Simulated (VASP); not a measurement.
Crystal: BeTlCl2.

```
Be Tl Cl
1.0
     3.24002   -1.85696    0.00000
     3.24002    1.85696    0.00000
    -0.09172    0.00000    8.94999
Be Tl Cl
1 1 2
Direct
  0.00000 0.00000 0.00000
  0.50000 0.50000 0.50000
  0.33240 0.33240 0.87714
  0.66760 0.66760 0.12286
```

The cell was built by a generator and needn't be a form met in nature.

```yaml
Program: VASP 6.6.1
Task: relaxation of cell and atoms
Functional: PBE
Potentials_or_basis: VASP PAW PBE potentials, release 64 (Be, Tl_d, Cl)
Cutoff: 600 eV
k_mesh: 8 × 8 × 3
Occupations: gaussian, width 0.05 eV
Spin: no spin polarisation
```

At the start: pressure -3.7 GPa; volume 26.92 Å³/atom.

Task: How do energy, volume and symmetry change on relaxing?

Result: Over 24 steps the energy falls by 222.8 meV/atom and the volume is 27.79 Å³/atom (+3.2 %); space group C2/m (No. 12, to 0.05 Å).

The path:
| step | energy change (eV) | largest force (eV/Å) | pressure (GPa) | volume (Å³) |
| --- | --- | --- | --- | --- |
| 1 | 0.0000 | 0.4389 | -3.74 | 107.70 |
| 2 | -0.4654 | 0.5414 | -1.77 | 98.00 |
| 3 | -0.6888 | 0.5859 | 1.41 | 89.62 |
| 4 | -0.7019 | 0.5873 | 3.16 | 86.27 |
| 5 | -0.7696 | 0.5583 | 0.86 | 89.17 |
| 6 | -0.7799 | 0.2790 | 1.35 | 88.41 |
| 7 | -0.8034 | 0.2935 | 0.22 | 91.23 |
| 8 | -0.8083 | 0.3037 | -0.53 | 93.44 |
| 9 | -0.8279 | 0.1530 | -0.24 | 94.30 |
| 10 | -0.8471 | 0.2200 | 0.54 | 96.15 |
| 11 | -0.8639 | 0.1104 | 0.36 | 97.79 |
| 12 | -0.8801 | 0.1112 | 0.11 | 101.22 |
| 13 | -0.8806 | 0.1509 | 0.08 | 101.84 |
| 14 | -0.8841 | 0.1115 | 0.06 | 103.10 |
| 15 | -0.8895 | 0.0341 | 0.04 | 106.90 |
| 16 | -0.8896 | 0.0636 | 0.04 | 107.83 |
| 17 | -0.8910 | 0.0135 | -0.09 | 110.02 |
| 18 | -0.8911 | 0.0221 | -0.10 | 110.34 |
| 19 | -0.8909 | 0.0420 | -0.13 | 110.97 |
| 20 | -0.8907 | 0.0022 | 0.12 | 112.02 |
| 21 | -0.8911 | 0.0245 | -0.04 | 111.37 |
| 22 | -0.8912 | 0.0265 | 0.04 | 111.05 |
| 23 | -0.8913 | 0.0109 | 0.01 | 111.15 |
| 24 | -0.8913 | 0.0077 | -0.02 | 111.18 |

Final structure:
```
Be Tl Cl
1.0
     2.83675   -1.63969    0.01655
     2.83675    1.63969    0.01655
    -0.02409    0.00000   11.95110
Be Tl Cl
1 1 2
Direct
  0.00000 0.00000 0.00000
  0.50000 0.50000 0.50000
  0.33333 0.33333 0.89504
  0.66667 0.66667 0.10496
```

Caveat: this functional lacks dispersion, which binds the layers, so the pressure and a relaxed spacing across them are unreliable; an odd number of electrons without spin polarisation forces a metal; a magnetic or distorted state may lie lower.

Cost: the PBE cell relaxation behind this (4 atoms in its input) took 26 min on one MPI rank of Intel Xeon Platinum 8375C (Ice Lake). The command was `mpirun -np 1 vasp_std > vasp.out`. The host was shared with other jobs, which can slow a run.
